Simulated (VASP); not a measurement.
Consider the following.

```
CsSnI3
1.0
    6.28623     0.00000     0.00000
    0.00000     6.28623     0.00000
    0.00000     0.00000     6.28623
Cs Sn I
1 1 3
Direct
  0.49348   0.49751   0.50359
  0.01542   0.00600   0.99864
  0.49580   0.00079   0.98626
  0.99218   0.50471   0.01594
  0.00312   0.99100   0.49556
```

The numbers are results of PBE GGA, VASP's PBE PAW potentials (set 64) (plane waves; VASP), not measurements. Settings: 300 eV cut-off, 2×2×2 Γ-centred mesh, Fermi-Dirac smearing of 0.010 eV, potentials Cs_sv Sn_d I.

At this cut-off the stress carries a Pulay error, which pulls relaxed volumes low.

Problem. What does the run give for the energy per atom (σ→0), pressure, largest force?

Solution. 
The energy per atom (σ→0) comes out as -2640 meV/atom, the pressure comes out as 1.21 GPa and the largest force is 0.286 eV/Å.

Total energies compare only between runs with the same potentials, cut-off and functional.

The structure comes from a computed database's CsSnI3 entry; how it stands against other phases isn't given here. The cell was not relaxed at this level, atoms are displaced from their ideal sites. The k-mesh is coarse (spacing up to 0.50 per Å, 2π included), so the numbers may not be converged in it.
